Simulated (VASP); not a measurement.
# Driving VASP from ASE on CdSe (Cadmoselite)

Aim: repeat a VASP run on CdSe (Cadmoselite) through ASE, from several structure formats, and find the equilibrium volume by several routes. All runs use LDA. The start is a cell from a database of measured crystal structures.

Main program and level: VASP 6.6.1; LDA; plane waves and PAW (Cd, Se).

## (1) Starting point

Symmetry: P6_3mc, No. 186, hexagonal system. The conventional cell has a = 4.299 Å, b = 4.299 Å, c = 7.010 Å, α = 90.00°, β = 90.00°, γ = 120.00°. Cd has 4 Se at 2.63 to 2.64 Å nearest. Nearest to Se lie 4 Cd at 2.63 to 2.64 Å. Farther neighbours and most contacts between anions are not listed.

## (2) Reference run

A single point gives energy, forces and stress at these settings. LDA, the lowest rung, knows the local density alone.

INCAR reads:

```
SYSTEM = CdSe
PREC = Accurate
ENCUT = 400
EDIFF = 1E-06
NELM = 100
ISMEAR = -1
SIGMA = 0.05
LREAL = .FALSE.
ALGO = Normal
GGA = CA
NBANDS = 24
LORBIT = 11
LWAVE = .FALSE.
LCHARG = .FALSE.
KPAR = 4
ISIF = 2
```

POSCAR reads:

```
CdSe
1.0
    4.2990000000      0.0000000000      0.0000000000
   -2.1495000000      3.7230432109      0.0000000000
    0.0000000000      0.0000000000      7.0100000000
Cd Se
2 2
Direct
    0.3333333333      0.6666666667      0.0000000000
    0.6666666667      0.3333333333      0.5000000000
    0.3333333333      0.6666666667      0.3767900000
    0.6666666667      0.3333333333      0.8767900000
```

KPOINTS reads:

```
Automatic mesh
0
Gamma
7 7 4
0 0 0
```

PAW data sets: Cd and Se (LDA family, release 64).

The run is started by

```console
$ mpirun -np 4 vasp_std
```

The log of the run:

```text
[banner, memory and clock lines left out]
running    4 mpi-ranks, on    1 nodes
 distrk:  each k-point on    1 cores,    4 groups
 distr:  one band on    1 cores,    1 groups

 POSCAR found type information on POSCAR CdSe
 POSCAR found :  2 types and       4 ions
 LDA part: xc-table for (Slater(with rela. corr.)+CA(PZ))
 , standard interpolation
 POSCAR, INCAR and KPOINTS ok, starting setup
 FFT: planning ... GRIDC
 FFT: planning ... GRID_SOFT
 FFT: planning ... GRID
 WAVECAR not read
 entering main loop
       N       E                     dE             d eps       ncg     rms          rms(c)
DAV:   1     0.208617530078E+03    0.20862E+03   -0.15026E+04  1152   0.110E+03
DAV:   2    -0.405659692832E+01   -0.21267E+03   -0.20645E+03  1368   0.304E+02
DAV:   3    -0.141791832858E+02   -0.10123E+02   -0.10095E+02  1376   0.683E+01
DAV:   4    -0.142479547103E+02   -0.68771E-01   -0.68754E-01  1344   0.540E+00
DAV:   5    -0.142484859802E+02   -0.53127E-03   -0.53126E-03  1416   0.421E-01    0.890E+00
DAV:   6    -0.135547344615E+02    0.69375E+00   -0.14038E+00  1488   0.121E+01    0.691E+00
DAV:   7    -0.135092657033E+02    0.45469E-01   -0.49237E-01  1352   0.380E+00    0.254E+00
DAV:   8    -0.135011676040E+02    0.80981E-02   -0.63060E-02  1224   0.261E+00    0.347E-01
DAV:   9    -0.135004180679E+02    0.74954E-03   -0.82630E-03  1384   0.112E+00    0.100E-01
DAV:  10    -0.135003076169E+02    0.11045E-03   -0.66449E-04  1336   0.308E-01    0.486E-02
DAV:  11    -0.135003264072E+02   -0.18790E-04   -0.99699E-05  1296   0.748E-02    0.158E-02
DAV:  12    -0.135003207974E+02    0.56098E-05   -0.54942E-05  1384   0.819E-02    0.842E-03
DAV:  13    -0.135003203255E+02    0.47195E-06   -0.57303E-06  1344   0.259E-02
   1 F= -.13500320E+02 E0= -.13500249E+02  d E =-.142887E-03
```

Run time: 4.8 s. Hardware: 4 MPI ranks of Intel Xeon 6975P-C (Granite Rapids), shared host; peak memory 0.69 GiB; 17 s of CPU time.

Lines that name or quote the potential files are left out of all logs, and their timing lines are given in words.

From OUTCAR (step 2):

```text
ion  position               nearest neighbor table
   1  0.333  0.667  0.000-   4 2.63   4 2.63   4 2.63   3 2.64
   2  0.667  0.333  0.500-   3 2.63   3 2.63   3 2.63   4 2.64
   3  0.333  0.667  0.377-   2 2.63   2 2.63   2 2.63   1 2.64
   4  0.667  0.333  0.877-   1 2.63   1 2.63   1 2.63   2 2.64

  LATTYP: Found a hexagonal cell.
 ALAT       =     4.2990000000
 C/A-ratio  =     1.6306117702

 Subroutine GETGRP returns: Found 12 space group operations
 (whereof  6 operations were pure point group operations)

The static configuration has the point symmetry C_3v.
 The point group associated with its full space group is C_6v.

 Found     24 irreducible k-points:

   k-points           NKPTS =     24   k-points in BZ     NKDIM =     24   number of bands    NBANDS=     24

   dimension x,y,z NGX =    28 NGY =   28 NGZ =   48
   dimension x,y,z NGXF=    56 NGYF=   56 NGZF=   96

   ENCUT  =  400.0 eV  29.40 Ry    5.42 a.u.   7.01  7.01 11.43*2*pi/ulx,y,z

   NELECT =      36.0000    total number of electrons

 k-points in reciprocal lattice and weights: Automatic mesh
   0.00000000  0.00000000  0.00000000       0.005
   0.14285714  0.00000000  0.00000000       0.031
   0.28571429  0.00000000  0.00000000       0.031
   0.42857143  0.00000000  0.00000000       0.031
   0.14285714  0.14285714  0.00000000       0.031
   0.28571429  0.14285714  0.00000000       0.061
   0.42857143  0.14285714  0.00000000       0.031
   0.28571429  0.28571429  0.00000000       0.031
   0.00000000  0.00000000  0.25000000       0.010
[...]
0.42857143  0.14285714  0.50000000       0.031
   0.28571429  0.28571429  0.50000000       0.031

 average (electrostatic) potential at core
       1 -40.7128       2 -40.7128       3 -62.6980       4 -62.6980

 E-fermi :   1.0807

 k-point     1 :       0.0000    0.0000    0.0000
  band No.  band energies     occupation
    ...
     14       0.0579      2.00000
     15       0.0579      2.00000
     16       0.7922      1.99377
     17       0.8377      1.98460
     18       0.8377      1.98460
     19       1.2649      0.04902
     20       2.8313      0.00000
     21       6.5506      0.00000
     22       6.5506      0.00000
     23       6.8425      0.00000
    ...

 k-point     2 :       0.1429    0.0000    0.0000
  band No.  band energies     occupation
    ...
     14      -0.8092      2.00000
     15      -0.4221      2.00000
     16      -0.1953      2.00000
     17       0.6385      1.99971
     18       0.6866      1.99924
     19       2.4626      0.00000
     20       3.6491      0.00000
     21       5.9970      0.00000
     22       6.8478      0.00000
     23       6.9927      0.00000
    ...

 k-point     3 :       0.2857    0.0000    0.0000
  band No.  band energies     occupation
    ...
     14      -2.0153      2.00000
     15      -1.6406      2.00000
     16      -0.6803      2.00000
     17       0.1694      2.00000
     18       0.3492      2.00000
     19       3.4637      0.00000
     20       4.1486      0.00000
     21       5.8182      0.00000
     22       6.5094      0.00000
     23       7.2040      0.00000
    ...

  Total       -1.2058503     -1.2058503     -1.2855244      0.0000000     -0.0000000      0.0000000
  in kB      -17.2194965    -17.2194965    -18.3572398      0.0000000     -0.0000000      0.0000000
  external PRESSURE =     -17.5987443 kB  Pullay stress =       0.0000000 kB

  energy-cutoff  :      400.00
  volume of cell :      112.20
      direct lattice vectors                 reciprocal lattice vectors
     4.299000000  0.000000000  0.000000000     0.232612235  0.134298737  0.000000000
    -2.149500000  3.723043211  0.000000000     0.000000000  0.268597473  0.000000000
     0.000000000  0.000000000  7.010000000     0.000000000  0.000000000  0.142653352

 POSITION                                       TOTAL-FORCE (eV/Angst)
 -----------------------------------------------------------------------------------
     -0.00000      2.48203      0.00000         0.000000     -0.000000      0.029759
      2.14950      1.24101      3.50500         0.000000      0.000000      0.029759
     -0.00000      2.48203      2.64130        -0.000000      0.000000     -0.029759
      2.14950      1.24101      6.14630        -0.000000     -0.000000     -0.029759
 -----------------------------------------------------------------------------------
    total drift:                               -0.000000      0.000000     -0.000334

  FREE ENERGIE OF THE ION-ELECTRON SYSTEM (eV)
  ---------------------------------------------------
  free  energy   TOTEN  =       -13.5003203255 eV

  energy  without entropy=      -13.5001774389  energy(sigma->0) =      -13.50024888

 total charge
# of ion       s       p       d       tot
------------------------------------------
    1        0.458   0.320   9.540  10.319
    2        0.458   0.320   9.540  10.319
    3        1.450   2.378   0.023   3.850
    4        1.450   2.378   0.023   3.850
--------------------------------------------------
tot          3.816   5.397  19.126  28.338

[... 3 further parts left out ...]
```

The gap is read on the k-mesh alone, so it is an upper bound where the band edges lie off the mesh.

Numbers from this step:

```
SCF cycles                     : 13
electrons                      : 36
bands                          : 24
irreducible k-points           : 24
symmetry operations            : 12
free energy (TOTEN)            : -13.50 eV
energy at zero smearing        : -13.50 eV
Fermi energy                   : 1.081 eV
pressure                       : -1.760 GPa
metallic                       : no
valence top at k               : 0, 0, 0
conduction bottom at k         : 0, 0, 0
least direct gap at k          : 0, 0, 0
gap on the k-mesh              : 0.4272 eV
least direct gap on the k-mesh : 0.4272 eV
```

The pressure is -1.76 GPa and the largest force 0.030 eV/Å, so the cell is not at a minimum at these settings.

## (3) A single point (LDA, through ASE)

The single point through ASE, with the structure read from a POSCAR.

run.py reads:

```python
import numpy as np
from ase.calculators.vasp import Vasp
from ase.io import read
from ase.dft.bandgap import bandgap

atoms = read('structure.vasp')

calc = Vasp(
    xc='lda',
    pp='LDA',
    prec='Accurate',
    encut=400,
    ediff=1e-06,
    nelm=100,
    ismear=-1,
    sigma=0.05,
    lreal=False,
    algo='Normal',
    nbands=24,
    lorbit=11,
    lwave=False,
    lcharg=False,
    kpar=4,
    isif=2,
    pp_version='64',
    setups={'Cd': '', 'Se': ''},
    kpts=(7, 7, 4),
    gamma=True,
    txt='vasp.out',
)
atoms.calc = calc

print("energy (eV):", round(atoms.get_potential_energy(), 6))
print("Fermi level (eV):", round(calc.get_fermi_level(), 4))
print("forces (eV/A):")
print(np.round(atoms.get_forces(), 4))
print("stress (GPa, Voigt, tension positive):", np.round(atoms.get_stress() * 160.21766, 3))
gap, p1, p2 = bandgap(calc, direct=False)
print("gap on the mesh (eV):", round(gap, 4))
```

structure.vasp reads:

```
CdSe
1.0
    4.2990000000      0.0000000000      0.0000000000
   -2.1495000000      3.7230432109      0.0000000000
    0.0000000000      0.0000000000      7.0100000000
Cd Se
2 2
Direct
    0.3333333333      0.6666666667      0.0000000000
    0.6666666667      0.3333333333      0.5000000000
    0.3333333333      0.6666666667      0.3767900000
    0.6666666667      0.3333333333      0.8767900000
```

The run is started by

```console
$ export ASE_VASP_COMMAND="mpirun -np 4 vasp_std"
$ python run.py
```

The log of the run:

```text
energy (eV): -13.500249
Fermi level (eV): 1.0807
forces (eV/A):
[[ 0.     -0.      0.0298]
 [ 0.      0.      0.0298]
 [-0.      0.     -0.0298]
 [-0.     -0.     -0.0298]]
stress (GPa, Voigt, tension positive): [ 1.722  1.722  1.836 -0.    -0.    -0.   ]
gap on the mesh (eV): 0.4272
```

Run time: 5.4 s. Hardware: 4 MPI ranks; peak memory 0.7 GiB.

The INCAR that ASE wrote:

```
ENCUT = 400.000000
SIGMA = 0.050000
EDIFF = 1.00e-06
ALGO = Normal
PREC = Accurate
ISIF = 2
ISMEAR = -1
KPAR = 4
LORBIT = 11
NBANDS = 24
NELM = 100
LCHARG = .FALSE.
LWAVE = .FALSE.
LREAL = .FALSE.
```

ASE turned this into the KPOINTS:

```
KPOINTS created by Atomic Simulation Environment
0
Gamma
7 7 4
0 0 0
```

VASP's own log, vasp.out:

```text
[... set-up lines as in an earlier step ...]
 entering main loop
       N       E                     dE             d eps       ncg     rms          rms(c)
[... 13 cycles as in an earlier step ...]
   1 F= -.13500320E+02 E0= -.13500249E+02  d E =-.142887E-03
```

OUTCAR, selected parts (step 3):

```text
 Found     24 irreducible k-points:

   NELECT =      36.0000    total number of electrons

 E-fermi :   1.0807

[... 20 parts as in an earlier step ...]

[... 1 further part left out ...]
```

The energy equals that of the run typed by hand within 0.01 meV an atom.

## (4) Total energy, forces and stress (LDA, through ASE)

The single point through ASE, with the structure read from a CIF with its space group.

run.py: that of step 3 with these lines changed.

```diff
@@ -5,3 +5,3 @@
 
-atoms = read('structure.vasp')
+atoms = read('CdSe.cif')
```

CdSe.cif reads:

```cif
data_CdSe
_cell_length_a 4.29900000
_cell_length_b 4.29900000
_cell_length_c 7.01000000
_cell_angle_alpha 90.00000000
_cell_angle_beta 90.00000000
_cell_angle_gamma 120.00000000
_space_group_name_H-M_alt 'P6_3mc'
_space_group_name_Hall 'P 6c -2c'
_space_group_IT_number 186
loop_
_space_group_symop_operation_xyz
'x,y,z'
'x-y,x,z+1/2'
'-y,x-y,z'
'-x,-y,z+1/2'
'-x+y,-x,z'
'y,-x+y,z+1/2'
'y,x,z+1/2'
'x,x-y,z'
'x-y,-y,z+1/2'
'-y,-x,z'
'-x,-x+y,z+1/2'
'-x+y,y,z'
loop_
_atom_site_label
_atom_site_type_symbol
_atom_site_symmetry_multiplicity
_atom_site_Wyckoff_symbol
_atom_site_fract_x
_atom_site_fract_y
_atom_site_fract_z
_atom_site_occupancy
Cd1 Cd 2 b 0.3333333333 0.6666666667 0.0000000000 1
Se1 Se 2 b 0.3333333333 0.6666666667 0.3767900000 1
```

The log of the run:

```text
energy (eV): -13.500249
Fermi level (eV): 1.0807
forces (eV/A):
[[-0.     -0.      0.0298]
 [ 0.      0.      0.0298]
 [ 0.      0.     -0.0298]
 [-0.      0.     -0.0298]]
stress (GPa, Voigt, tension positive): [ 1.722  1.722  1.836 -0.    -0.     0.   ]
gap on the mesh (eV): 0.4272
```

Run time: 5.4 s. Hardware: 4 MPI ranks; peak memory 0.7 GiB; 17 s of CPU time.

The INCAR that ASE wrote:

```
ENCUT = 400.000000
SIGMA = 0.050000
EDIFF = 1.00e-06
ALGO = Normal
PREC = Accurate
ISIF = 2
ISMEAR = -1
KPAR = 4
LORBIT = 11
NBANDS = 24
NELM = 100
LCHARG = .FALSE.
LWAVE = .FALSE.
LREAL = .FALSE.
```

ASE turned this into the KPOINTS:

```
KPOINTS created by Atomic Simulation Environment
0
Gamma
7 7 4
0 0 0
```

VASP's own log, vasp.out:

```text
[... set-up lines as in an earlier step ...]
 entering main loop
       N       E                     dE             d eps       ncg     rms          rms(c)
DAV:   1     0.208617530080E+03    0.20862E+03   -0.15026E+04  1152   0.110E+03
DAV:   2    -0.405659692771E+01   -0.21267E+03   -0.20645E+03  1368   0.304E+02
DAV:   3    -0.141791832850E+02   -0.10123E+02   -0.10095E+02  1376   0.683E+01
DAV:   4    -0.142479547097E+02   -0.68771E-01   -0.68754E-01  1344   0.540E+00
DAV:   5    -0.142484859794E+02   -0.53127E-03   -0.53126E-03  1416   0.421E-01    0.890E+00
DAV:   6    -0.135547344609E+02    0.69375E+00   -0.14038E+00  1488   0.121E+01    0.691E+00
DAV:   7    -0.135092657019E+02    0.45469E-01   -0.49237E-01  1352   0.380E+00    0.254E+00
DAV:   8    -0.135011676024E+02    0.80981E-02   -0.63060E-02  1224   0.261E+00    0.347E-01
DAV:   9    -0.135004180662E+02    0.74954E-03   -0.82630E-03  1384   0.112E+00    0.100E-01
DAV:  10    -0.135003076153E+02    0.11045E-03   -0.66449E-04  1336   0.308E-01    0.486E-02
DAV:  11    -0.135003264057E+02   -0.18790E-04   -0.99699E-05  1296   0.748E-02    0.158E-02
DAV:  12    -0.135003207958E+02    0.56099E-05   -0.54942E-05  1384   0.819E-02    0.842E-03
DAV:  13    -0.135003203240E+02    0.47184E-06   -0.57303E-06  1344   0.259E-02
   1 F= -.13500320E+02 E0= -.13500249E+02  d E =-.142887E-03
```

OUTCAR, selected parts (step 4):

```text
 Found     24 irreducible k-points:

   NELECT =      36.0000    total number of electrons

 E-fermi :   1.0807

 k-point     3 :       0.2857   -0.0000    0.0000
  band No.  band energies     occupation
    ...
     14      -2.0153      2.00000
     15      -1.6406      2.00000
     16      -0.6803      2.00000
     17       0.1694      2.00000
     18       0.3492      2.00000
     19       3.4637      0.00000
     20       4.1486      0.00000
     21       5.8182      0.00000
     22       6.5094      0.00000
     23       7.2040      0.00000
    ...

 k-point     4 :       0.4286   -0.0000    0.0000
  band No.  band energies     occupation
    ...
     14      -2.7769      2.00000
     15      -1.9363      2.00000
     16      -1.0190      2.00000
     17      -0.4135      2.00000
     18       0.0906      2.00000
     19       3.8551      0.00000
     20       4.0077      0.00000
     21       5.5110      0.00000
     22       6.7266      0.00000
     23       7.1994      0.00000
    ...

  Total       -1.2058503     -1.2058503     -1.2855245     -0.0000000      0.0000000      0.0000000
  in kB      -17.2194962    -17.2194962    -18.3572402     -0.0000000      0.0000000      0.0000000
  external PRESSURE =     -17.5987442 kB  Pullay stress =       0.0000000 kB

 POSITION                                       TOTAL-FORCE (eV/Angst)
 -----------------------------------------------------------------------------------
     -0.00000      2.48203      0.00000        -0.000000     -0.000000      0.029759
      2.14950      1.24101      3.50500         0.000000      0.000000      0.029759
     -0.00000      2.48203      2.64130         0.000000      0.000000     -0.029759
      2.14950      1.24101      6.14630        -0.000000      0.000000     -0.029759
 -----------------------------------------------------------------------------------
    total drift:                                0.000000      0.000000     -0.000334

  FREE ENERGIE OF THE ION-ELECTRON SYSTEM (eV)
  ---------------------------------------------------
  free  energy   TOTEN  =       -13.5003203240 eV

  energy  without entropy=      -13.5001774374  energy(sigma->0) =      -13.50024888

[... 14 parts as in an earlier step ...]

[... 1 further part left out ...]
```

The energy equals that of the run typed by hand within 0.01 meV an atom.

(Continued in part 2 of 3.)

[Lines on the potential files, build, host, timing and source positions are cut from VASP's logs without a mark.]

[Logs are printed without paths, hosts, clocks, repeated set-up lines and the standing remarks that a program may print on its own settings, such as how far it seeks lower states.]

[Hosts, paths, dates, database ids (printed as entryN), source tags and the programs' standing remarks are cut or masked in the printed files.]

[A measured line is paired with the nearest computed mode of its activity, which favours agreement.]

[In band tables of VASP the shares of atoms and orbitals are scaled to a sum of 1 inside the atoms' spheres.]
